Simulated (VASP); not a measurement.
```yaml
crystal:
  lattice:
    - [2.67544, 1.54467, 4.74148]
    - [-2.67544, 1.54467, 4.74148]
    - [0.00000, -3.08934, 4.74148]
  atoms:
    - { symbol: Zn, position: [0.28789, 0.28312, 0.28476] }
    - { symbol: Zn, position: [0.77897, 0.79031, 0.78595] }
    - { symbol: Sn, position: [0.00402, 0.00333, 0.99802] }
    - { symbol: Sn, position: [0.50175, 0.50160, 0.50244] }
    - { symbol: O, position: [0.88962, 0.21473, 0.60427] }
    - { symbol: O, position: [0.61296, 0.88392, 0.21410] }
    - { symbol: O, position: [0.21829, 0.60811, 0.89215] }
    - { symbol: O, position: [0.10815, 0.71019, 0.38574] }
    - { symbol: O, position: [0.70490, 0.39095, 0.11831] }
    - { symbol: O, position: [0.39063, 0.11091, 0.71144] }
```

Calculation: PBE GGA, VASP's PBE PAW potentials (set 64) (plane waves; VASP). Run with 400 eV cut-off, 5×5×5 Γ-centred mesh shifted by (0.5, 0.5, 0.5), Gaussian smearing of 0.010 eV, potentials Zn Sn_d O.

At this cut-off the stress carries a Pulay error, which pulls relaxed volumes low.

### Question
Give the stress tensor in GPa (positive for a compressed cell).

### Answer

```
-5.15  -0.39   0.42
-0.39  -5.01   0.17
 0.42   0.17  -4.97
```
The pressure is its mean diagonal, -5.04 GPa.

The structure comes from a computed database's ZnSnO3 entry; how it stands against other phases isn't given here. The cell was not relaxed at this level, atoms are displaced from their ideal sites.
